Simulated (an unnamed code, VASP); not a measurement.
**Cross-check of C214N between VASP and the unnamed code**

Wanted: the spread between two codes on one cell, functional and k mesh. The cell is taken from a series of runs on this material, whose earlier steps may have relaxed, scaled, displaced or heated it; both programs get it as it stands.

Calculated with the unnamed code; plane waves, with VASP 6.6.1 beside it; PBE.

## Step 1: The starting structure

The cell holds 215 atoms: 214 C and 1 N. Cell: a = 10.715 Å, b = 10.715 Å, c = 10.715 Å, α = 90.0°, β = 90.0°, γ = 90.0°. It derives from C (C (Fd-3m)). Nearest the centre at fractional (0.417, 0.417, 0.417): N215 at 1.63 Å, C105 at 1.70 Å, C106 at 1.70 Å, C107 at 1.70 Å, C16 at 2.51 Å, C31 at 2.51 Å, C78 at 2.51 Å, C108 at 2.51 Å. The cell carries charge −1.

## Step 2: unnamed code: single point, PBE

The unnamed code runs on its default PAW (the set named soft_2) files.

With cell and atoms fixed, the geometry can't cause a difference; cores, projectors, grids and the points listed under the comparison can.

input.yaml

```yaml
crystal:
  lattice:
    - [10.71468708, 0.0, 0.0]
    - [0.0, 10.71468708, 0.0]
    - [0.0, 0.0, 10.71468708]
  atoms:
    - { symbol: C, position: [0.0001330736, 0.00012540272, 1.039283e-05] }
    - { symbol: C, position: [9.769e-08, 0.16672726481, 0.16661225491] }
    - { symbol: C, position: [0.16673493569, -7.57319e-06, 0.16661225491] }
    - { symbol: C, position: [0.16673493569, 0.16672726481, -0.00012258308] }
    - { symbol: C, position: [0.08346353001, 0.08345585913, 0.08334084923] }
    - { symbol: C, position: [0.08324019599, 0.25004153611, 0.24992652622] }
    - { symbol: C, position: [0.25004920699, 0.08323252511, 0.24992652622] }
    - { symbol: C, position: [0.25004920699, 0.25004153611, 0.08311751521] }
    - { symbol: C, position: [0.00020596587, 0.00019829498, 0.33334500539] }
    - { symbol: C, position: [0.00035179488, 0.16697102745, 0.49994990311] }
    - { symbol: C, position: [0.16697869833, 0.000344124, 0.49994990311] }
    - { symbol: C, position: [0.16640999418, 0.1664023233, 0.33305139779] }
    - { symbol: C, position: [0.08349413015, 0.08348645927, 0.41669428474] }
    - { symbol: C, position: [0.08432032541, 0.25042144032, 0.58268566357] }
    - { symbol: C, position: [0.2504291112, 0.08431265453, 0.58268566357] }
    - { symbol: C, position: [0.25127628266, 0.25126861178, 0.41434445125] }
    - { symbol: C, position: [0.00026396733, 0.00025629645, 0.66667976894] }
    - { symbol: C, position: [0.00028237558, 0.16687938553, 0.83328403601] }
    - { symbol: C, position: [0.16688705641, 0.0002747047, 0.83328403601] }
    - { symbol: C, position: [0.16720221857, 0.16719454769, 0.66635014385] }
    - { symbol: C, position: [0.08368162268, 0.0836739518, 0.74986986642] }
    - { symbol: C, position: [0.08358833549, 0.25016599089, 0.91664000855] }
    - { symbol: C, position: [0.25017366177, 0.08358066461, 0.91664000855] }
    - { symbol: C, position: [0.25061229935, 0.25060462847, 0.74949402575] }
    - { symbol: C, position: [0.00020596587, 0.33346001528, 8.328509e-05] }
    - { symbol: C, position: [0.00035179488, 0.50006491301, 0.16685601756] }
    - { symbol: C, position: [0.16640999418, 0.33316640769, 0.1662873134] }
    - { symbol: C, position: [0.16697869833, 0.50006491301, 0.00022911411] }
    - { symbol: C, position: [0.08349413015, 0.41680929464, 0.08337144937] }
    - { symbol: C, position: [0.08432032541, 0.58280067347, 0.25030643042] }
    - { symbol: C, position: [0.25127628266, 0.41445946115, 0.25115360188] }
    - { symbol: C, position: [0.2504291112, 0.58280067347, 0.08419764464] }
    - { symbol: C, position: [0.0001183453, 0.33352267984, 0.33340766994] }
    - { symbol: C, position: [0.00014568585, 0.50019257014, 0.50007756024] }
    - { symbol: C, position: [0.16804320795, 0.33451754786, 0.49910252176] }
    - { symbol: C, position: [0.16804320795, 0.49921753166, 0.33440253797] }
    - { symbol: C, position: [0.08381866612, 0.41685723151, 0.41674222161] }
    - { symbol: C, position: [0.08314662883, 0.58366649214, 0.58355148224] }
    - { symbol: C, position: [0.25063881202, 0.41848001012, 0.58290118629] }
    - { symbol: C, position: [0.25063881202, 0.58301619618, 0.41836500023] }
    - { symbol: C, position: [0.00039188977, 0.33364841806, 0.66651831716] }
    - { symbol: C, position: [-0.00012271751, 0.5000811056, 0.83372612864] }
    - { symbol: C, position: [0.16688136378, 0.33356630894, 0.83328244982] }
    - { symbol: C, position: [0.16546081871, 0.49991174647, 0.66789042833] }
    - { symbol: C, position: [0.08289044518, 0.41701028124, 0.75063364198] }
    - { symbol: C, position: [0.08352061814, 0.58349990543, 0.91689702824] }
    - { symbol: C, position: [0.25024648638, 0.41684140833, 0.91668163749] }
    - { symbol: C, position: [0.24999378523, 0.58353827168, 0.75023876567] }
    - { symbol: C, position: [0.00026396733, 0.66679477884, 0.00014128655] }
    - { symbol: C, position: [0.00028237558, 0.83339904591, 0.16676437563] }
    - { symbol: C, position: [0.16720221857, 0.66646515374, 0.1670795378] }
    - { symbol: C, position: [0.16688705641, 0.83339904591, 0.00015969481] }
    - { symbol: C, position: [0.08368162268, 0.74998487631, 0.08355894191] }
    - { symbol: C, position: [0.08358833549, 0.91675501845, 0.25005098099] }
    - { symbol: C, position: [0.25061229935, 0.74960903564, 0.25048961858] }
    - { symbol: C, position: [0.25017366177, 0.91675501845, 0.08346565472] }
    - { symbol: C, position: [0.00039188977, 0.66663332705, 0.33353340816] }
    - { symbol: C, position: [-0.00012271751, 0.83384113853, 0.49996609571] }
    - { symbol: C, position: [0.16546081871, 0.66800543822, 0.49979673657] }
    - { symbol: C, position: [0.16688136378, 0.83339745972, 0.33345129904] }
    - { symbol: C, position: [0.08289044518, 0.75074865187, 0.41689527135] }
    - { symbol: C, position: [0.08352061814, 0.91701203814, 0.58338489553] }
    - { symbol: C, position: [0.24999378523, 0.75035377556, 0.58342326179] }
[... 36 lines left out ...]
    - { symbol: C, position: [0.49922520254, 0.33451754786, 0.16792052718] }
    - { symbol: C, position: [0.50020024102, 0.50019257014, 2.300508e-05] }
    - { symbol: C, position: [0.41686490239, 0.41685723151, 0.08369598535] }
    - { symbol: C, position: [0.41848768101, 0.58301619618, 0.25051613125] }
    - { symbol: C, position: [0.58302386706, 0.41848001012, 0.25051613125] }
    - { symbol: C, position: [0.58367416302, 0.58366649214, 0.08302394805] }
    - { symbol: "N", position: [0.32866054516, 0.32865287428, 0.32853786439] }
    - { symbol: C, position: [0.32439102642, 0.50817794242, 0.50806293253] }
    - { symbol: C, position: [0.50818561331, 0.32438335554, 0.50806293253] }
    - { symbol: C, position: [0.50818561331, 0.50817794242, 0.32426834564] }
    - { symbol: C, position: [0.41569476203, 0.58255813798, 0.58244312808] }
    - { symbol: C, position: [0.58256580886, 0.41568709115, 0.58244312808] }
    - { symbol: C, position: [0.58256580886, 0.58255813798, 0.41557208125] }
    - { symbol: C, position: [0.33404581768, 0.33403814679, 0.66586953017] }
    - { symbol: C, position: [0.33351355435, 0.50013854985, 0.83329032627] }
    - { symbol: C, position: [0.50014622073, 0.33350588347, 0.83329032627] }
    - { symbol: C, position: [0.49957471641, 0.49956704553, 0.66582267253] }
    - { symbol: C, position: [0.41682004315, 0.41681237227, 0.74950720682] }
    - { symbol: C, position: [0.41680692444, 0.58337378697, 0.9166956484] }
    - { symbol: C, position: [0.58338145785, 0.41679925356, 0.9166956484] }
    - { symbol: C, position: [0.58305460275, 0.58304693187, 0.74952780921] }
    - { symbol: C, position: [0.33365608894, 0.66663332705, 0.00026920899] }
    - { symbol: C, position: [0.33357397982, 0.83339745972, 0.16675868301] }
    - { symbol: C, position: [0.49991941735, 0.66800543822, 0.16533813793] }
    - { symbol: C, position: [0.50008877649, 0.83384113853, -0.00024539828] }
    - { symbol: C, position: [0.41701795213, 0.75074865187, 0.0827677644] }
    - { symbol: C, position: [0.41684907921, 0.91679664739, 0.2501238056] }
    - { symbol: C, position: [0.58354594256, 0.75035377556, 0.24987110446] }
    - { symbol: C, position: [0.58350757631, 0.91701203814, 0.08339793736] }
    - { symbol: C, position: [0.33404581768, 0.66598454006, 0.3339231369] }
    - { symbol: C, position: [0.33351355435, 0.83340533616, 0.50002353995] }
    - { symbol: C, position: [0.49957471641, 0.66593768243, 0.49945203564] }
    - { symbol: C, position: [0.50014622073, 0.83340533616, 0.33339087358] }
    - { symbol: C, position: [0.41682004315, 0.74962221672, 0.41669736238] }
    - { symbol: C, position: [0.41680692444, 0.91681065829, 0.58325877707] }
    - { symbol: C, position: [0.58305460275, 0.7496428191, 0.58293192198] }
    - { symbol: C, position: [0.58338145785, 0.91681065829, 0.41668424366] }
    - { symbol: C, position: [0.33357296477, 0.66767920588, 0.66756419599] }
    - { symbol: C, position: [0.33353707229, 0.83380119441, 0.83368618451] }
    - { symbol: C, position: [0.50007412575, 0.66677069501, 0.83326214552] }
    - { symbol: C, position: [0.50007412575, 0.83337715542, 0.66665568512] }
    - { symbol: C, position: [0.41665666768, 0.7506148404, 0.7504998305] }
    - { symbol: C, position: [0.41688302917, 0.91698629913, 0.91687128924] }
    - { symbol: C, position: [0.58351264079, 0.75018220702, 0.91655569203] }
    - { symbol: C, position: [0.58351264079, 0.91667070193, 0.75006719713] }
    - { symbol: C, position: [0.66680244972, 0.00025629645, 0.00014128655] }
    - { symbol: C, position: [0.66647282462, 0.16719454769, 0.1670795378] }
    - { symbol: C, position: [0.83340671679, 0.0002747047, 0.16676437563] }
    - { symbol: C, position: [0.83340671679, 0.16687938553, 0.00015969481] }
    - { symbol: C, position: [0.74999254719, 0.0836739518, 0.08355894191] }
    - { symbol: C, position: [0.74961670652, 0.25060462847, 0.25048961858] }
    - { symbol: C, position: [0.91676268933, 0.08358066461, 0.25005098099] }
    - { symbol: C, position: [0.91676268933, 0.25016599089, 0.08346565472] }
    - { symbol: C, position: [0.66664099793, 0.00038421889, 0.33353340816] }
    - { symbol: C, position: [0.6680131091, 0.16545314783, 0.49979673657] }
    - { symbol: C, position: [0.83384880941, -0.00013038839, 0.49996609571] }
    - { symbol: C, position: [0.8334051306, 0.1668736929, 0.33345129904] }
    - { symbol: C, position: [0.75075632275, 0.0828827743, 0.41689527135] }
    - { symbol: C, position: [0.75036144645, 0.24998611435, 0.58342326179] }
    - { symbol: C, position: [0.91701970902, 0.08351294726, 0.58338489553] }
    - { symbol: C, position: [0.91680431827, 0.25023881549, 0.41672639843] }
    - { symbol: C, position: [0.66688449644, -9.343398e-05, 0.66676181566] }
    - { symbol: C, position: [0.66683509253, 0.16678443592, 0.83354769169] }
    - { symbol: C, position: [0.83349102833, 0.00014671975, 0.83336834755] }
    - { symbol: C, position: [0.83367037247, 0.16678443592, 0.66671241175] }
    - { symbol: C, position: [0.75017666194, 0.08346690374, 0.75005398116] }
    - { symbol: C, position: [0.75006922438, 0.25011009591, 0.91691358147] }
    - { symbol: C, position: [0.91682760205, 0.08352843581, 0.91670492128] }
    - { symbol: C, position: [0.91703626224, 0.25011009591, 0.7499465436] }
    - { symbol: C, position: [0.66664099793, 0.33364841806, 0.00026920899] }
    - { symbol: C, position: [0.6680131091, 0.49991174647, 0.16533813793] }
    - { symbol: C, position: [0.8334051306, 0.33356630894, 0.16675868301] }
    - { symbol: C, position: [0.83384880941, 0.5000811056, -0.00024539828] }
    - { symbol: C, position: [0.75075632275, 0.41701028124, 0.0827677644] }
    - { symbol: C, position: [0.75036144645, 0.58353827168, 0.24987110446] }
    - { symbol: C, position: [0.91680431827, 0.41684140833, 0.2501238056] }
    - { symbol: C, position: [0.91701970902, 0.58349990543, 0.08339793736] }
    - { symbol: C, position: [0.66599221094, 0.33403814679, 0.3339231369] }
    - { symbol: C, position: [0.66594535331, 0.49956704553, 0.49945203564] }
    - { symbol: C, position: [0.83341300704, 0.33350588347, 0.50002353995] }
    - { symbol: C, position: [0.83341300704, 0.50013854985, 0.33339087358] }
    - { symbol: C, position: [0.7496298876, 0.41681237227, 0.41669736238] }
    - { symbol: C, position: [0.74965048998, 0.58304693187, 0.58293192198] }
    - { symbol: C, position: [0.91681832917, 0.41679925356, 0.58325877707] }
    - { symbol: C, position: [0.91681832917, 0.58337378697, 0.41668424366] }
    - { symbol: C, position: [0.66768687676, 0.33356529388, 0.66756419599] }
    - { symbol: C, position: [0.66677836589, 0.50006645487, 0.83326214552] }
    - { symbol: C, position: [0.83380886529, 0.33352940141, 0.83368618451] }
    - { symbol: C, position: [0.8333848263, 0.50006645487, 0.66665568512] }
    - { symbol: C, position: [0.75062251128, 0.4166489968, 0.7504998305] }
    - { symbol: C, position: [0.7501898779, 0.58350496991, 0.91655569203] }
    - { symbol: C, position: [0.91699397002, 0.41687535829, 0.91687128924] }
    - { symbol: C, position: [0.91667837281, 0.58350496991, 0.75006719713] }
    - { symbol: C, position: [0.66688449644, 0.66687682556, -0.00020844388] }
    - { symbol: C, position: [0.66683509253, 0.83366270159, 0.16666942602] }
    - { symbol: C, position: [0.83367037247, 0.66682742165, 0.16666942602] }
    - { symbol: C, position: [0.83349102833, 0.83348335745, 3.170986e-05] }
    - { symbol: C, position: [0.75017666194, 0.75016899106, 0.08335189385] }
    - { symbol: C, position: [0.75006922438, 0.91702859136, 0.24999508601] }
    - { symbol: C, position: [0.91703626224, 0.7500615535, 0.24999508601] }
    - { symbol: C, position: [0.91682760205, 0.91681993117, 0.08341342591] }
    - { symbol: C, position: [0.66768687676, 0.66767920588, 0.33345028399] }
    - { symbol: C, position: [0.66677836589, 0.83337715542, 0.49995144497] }
    - { symbol: C, position: [0.8333848263, 0.66677069501, 0.49995144497] }
    - { symbol: C, position: [0.83380886529, 0.83380119441, 0.33341439151] }
    - { symbol: C, position: [0.75062251128, 0.7506148404, 0.41653398691] }
    - { symbol: C, position: [0.7501898779, 0.91667070193, 0.58338996001] }
    - { symbol: C, position: [0.91667837281, 0.75018220702, 0.58338996001] }
    - { symbol: C, position: [0.91699397002, 0.91698629913, 0.41676034839] }
    - { symbol: C, position: [0.6664857554, 0.66647808452, 0.66636307463] }
    - { symbol: C, position: [0.66678910541, 0.83337380727, 0.83325879738] }
    - { symbol: C, position: [0.83338147815, 0.66678143453, 0.83325879738] }
    - { symbol: C, position: [0.83338147815, 0.83337380727, 0.66666642464] }
    - { symbol: C, position: [0.74998587849, 0.74997820761, 0.74986319772] }
    - { symbol: C, position: [0.75014587145, 0.9168201582, 0.91670514831] }
    - { symbol: C, position: [0.91682782909, 0.75013820056, 0.91670514831] }
    - { symbol: C, position: [0.91682782909, 0.9168201582, 0.75002319067] }
  host:
    repeats: [3, 3, 3]
    atoms:
      - { symbol: C, position: [0.0, 0.0, 0.0] }
      - { symbol: C, position: [0.0, 0.5, 0.5] }
      # ... 6 more atoms of the perfect host
total_charge: -1
basis:
  ecutwfc: 420
  xc_grid: 2
hamiltonian:
  xc: pbe
kpoints:
  mp_grid: { grid: [1, 1, 1] }
magnetization:
  spin_polarized: true
  initial_magnetization: 2
  spin_locking: { lock_magnetization: hard }
scf:
  occupations: { method: fermi_dirac, width: 0.01 }
  max_iter: 60
  n_extra_bands: 16
  lower_state_search: "off"
output:
  forces: true
  eigenvalues: true
checkpoint:
  read: "../exc.ground.qm1_M2.run"
  write: "../exc0_qm1_M2.ground.l1.run"
  compress: false
  write_wavefunctions: false
  write_every: 100000
```

On the command line:

```sh
$ dft run input.yaml --threads 4 --pin off --max-ram 18841MiB --backend cpu --events-out ev --progress --plain --runs-dir out
```

Numbers of over 12 decimals in the logs are rounded to 6 here.

Log:

```text
Warning: the band count 448 (scf.n_extra_bands) hosts the net moment |M| = 2.0000 μB (N_el = 862) but caps the reachable moment at 2·n_bands − N_el = 34.0000 μB, below the 647 bands that the automatic rule leaves for it — a moment growing past the seed, or the majority channel's smearing tail, pins there with fewer empty majority states than that count leaves; raise or omit scf.n_extra_bands unless the cap is intended
Warning: checkpoint.read: the run can stay near the saved state's solution: 215 site(s) moved relative to the saved geometry (max |Δs| = 5.485e-3 fractional); the SCF starts from the saved state under `checkpoint.density_extrapolation: transplant`, in force with no word given; its orbitals are not used off its sites. A run without `checkpoint.read` takes nothing of the state. A lower free energy from it at the same positions (and U, V and field ramp, if any), with starting moments typed, shows a solution that this start missed, and an equal or higher one rules none out (checkpoint.read, Limitations, in the input reference)
scf.n_extra_bands = 16 over 432 filled bands (N_el = 862.0): the run solves 448 bands
Engine: dft, aarch64-unknown-linux-gnu
Pseudopotentials: kind: paw
Pseudopotential: C, paw, valence charge 4, recommended cutoff 420 eV (normal), C.paw
Pseudopotential: N, paw, valence charge 5, recommended cutoff 420 eV (normal), N.paw
Functional definition: PBE
  parameter kappa = 0.804
  parameter beta = 0.066725
  exchange = pbe_x(kappa = kappa, mu = beta*pi^2/3)
  correlation = pbe_c(beta = beta)
Crystal: 215 atoms, lattice volume = 1230.094 Å³
Basis set: ecut = 420 eV, 23871 PW (Γ), exchange–correlation on 144×144×144 points (8 copies of the dense FFT grid, shifted against one another)
Bands: 448, of which v1, the nominal top of the filled ones, is band 431 counted from 1 (430 counted from 0)
Symmetry: 6 space group operations
Space group: R3m (ITA 160), of the structure as read, at distance tolerance 1.1e-4 Å
Magnetic group: BNS 160.65 (UNI 1295), of the structure as read, at distance tolerance 1.1e-4 Å
k-points: 1
Non-local potential: C, projectors of the file, l = 0: 2, l = 1: 2, l = 2: 1
Non-local potential: N, projectors of the file, l = 0: 2, l = 1: 2, l = 2: 1
PAW form: soft (Blöchl's): semilocal exchange-correlation on the pseudo side does not see the compensation charge
PAW one-centre angular grid: C, 110 points (default); XC on 64 Gauss nodes
PAW one-centre angular grid: N, 110 points (default); XC on 64 Gauss nodes
Initial density: read from a saved state, or passed on in memory by an earlier SCF of this step, an earlier step, the calling program or the single point that the run made first, carried with its atoms to this geometry
Starting moments: Σ|m| = 2 μB on 215 of 215 sites; this step starts from the density that it was given
Initial wavefunctions: pseudopotential atomic-orbital guess
Functional: x = pbe(κ = 0.804, μ = 0.219515), c = pbe(β = 0.066725)
iter 1 solved again at ethr=1.77e-5 eV; its pass at ethr=3.10e-3 eV (dr2=1.53e-1 eV) is discarded
SCF iter   1: F=—  HF=-54034.158390 eV  |F-HF|=—  |Δ(HF+E_count)|=         —  Δρ=2.82e-3 (↑2.82e-3 ↓2.35e-3)  dr2=1.53e-1  dr2_m=1.78e-2  M=2.000 μB ∫|m|=2.254 μB  β_m=0.30  ethr=1.77e-5  ⟨swp⟩=2.0  Hψ=6275  notcnv=0
preconditioner: auto → Resta (q_TF=auto, 2.571 Å⁻¹)  ε∞=6.4  [insulator: Δε(μ)=1.483 eV  Ē_g=13.367 eV  σ=0.010 eV  W_gap=1.00  n_scr=364 (ndim 8)  ℏωp=31.1 eV  f_vac=0.000  D(μ)=0.00/eV (n_scr^D=0)  ε∞_Penn≈6.4]
spin=Collinear: Resta preconditioning applied to the charge; magnetization (m = ρ↑ − ρ↓) channel mixes plain (no charge-response kernel on spin).
SCF iter   2: F=—  HF=-54034.145746 eV  |F-HF|=—  |Δ(HF+E_count)|=   1.26e-2  Δρ=1.98e-3 (↑1.98e-3 ↓1.64e-3)  dr2=7.07e-2  dr2_m=9.37e-3  M=2.000 μB ∫|m|=2.256 μB  β_m=0.62  ethr=1.77e-5  ⟨swp⟩=2.5  Hψ=1237  notcnv=0
SCF iter   3: F=—  HF=-54034.139862 eV  |F-HF|=—  |Δ(HF+E_count)|=   5.88e-3  Δρ=2.17e-4 (↑2.17e-4 ↓1.96e-4)  dr2=7.51e-4  dr2_m=1.52e-4  M=2.000 μB ∫|m|=2.262 μB  β_m=0.66  ethr=8.20e-6  ⟨swp⟩=3.5  Hψ=1805  notcnv=0
SCF iter   4: F=—  HF=-54034.140027 eV  |F-HF|=—  |Δ(HF+E_count)|=   1.65e-4  Δρ=6.53e-5 (↑6.34e-5 ↓6.53e-5)  dr2=8.68e-5  dr2_m=1.23e-5  M=2.000 μB ∫|m|=2.263 μB  β_m=0.78  ethr=8.71e-8  ⟨swp⟩=3.0  Hψ=1771  notcnv=0
SCF iter   5: F=—  HF=-54034.142152 eV  |F-HF|=—  |Δ(HF+E_count)|=   2.12e-3  Δρ=1.55e-5 (↑1.39e-5 ↓1.55e-5)  dr2=6.90e-6  dr2_m=4.56e-7  M=2.000 μB ∫|m|=2.265 μB  β_m=0.85  ethr=1.01e-8  ⟨swp⟩=3.0  Hψ=1768  notcnv=0
SCF iter   6: F=—  HF=-54034.142154 eV  |F-HF|=—  |Δ(HF+E_count)|=   2.05e-6  Δρ=3.53e-6 (↑3.51e-6 ↓3.53e-6)  dr2=4.79e-7  dr2_m=2.07e-8  M=2.000 μB ∫|m|=2.265 μB  β_m=0.92  ethr=8.00e-10  ⟨swp⟩=3.0  Hψ=1763  notcnv=0
[...]
atom 206  C     -0.01146795    -0.01167981    -0.00405249
  atom 207  C     -0.00720148    -0.00720148    -0.04084696
  atom 208  C      0.01433227     0.01433227     0.01433227
  atom 209  C      0.00354853     0.00874426     0.00874426
  atom 210  C      0.00874426     0.00354853     0.00874426
  atom 211  C      0.00874426     0.00874426     0.00354853
  atom 212  C     -0.00363650    -0.00363650    -0.00363650
  atom 213  C     -0.00498573    -0.00240899    -0.00240899
  atom 214  C     -0.00240899    -0.00498573    -0.00240899
  atom 215  C     -0.00240899    -0.00240899    -0.00498573
  max |Σ_I F_I| component: 3.41e-5 eV/Å
--- Band table (eV) ---
  k-point 0 ↑: bands = [... 427 lower, 12.9753, 12.9753, 14.0187, 14.9647, 14.9647, 17.2655, 17.2655, 17.2834, ... 13 higher]
  k-point 0 ↓: bands = [... 427 lower, 13.0124, 13.0257, 14.6090, 16.1272, 16.1272, 17.2694, 17.2694, 17.2935, ... 13 higher]
```

Run time: 33 s. Hardware: 4 threads of Arm Neoverse V2, shared host; peak memory 3.4 GiB.

Reading the cycles: dr2 is the Hartree energy of the density residual (eV), the measure of convergence; HF is the Harris–Foulkes estimate of the energy, which meets the free energy F at convergence.

[end of part 1 of 2]

[Lines on the potential files, build, host, timing and source positions are cut from VASP's logs without a mark.]

[Logs are printed without paths, hosts, clocks, repeated set-up lines and the standing remarks that a program may print on its own settings, such as how far it seeks lower states.]

[Hosts, paths, dates, database ids (printed as entryN), source tags and the programs' standing remarks are cut or masked in the printed files.]

[VASP runs that did not converge can be left out without a line of their own.]
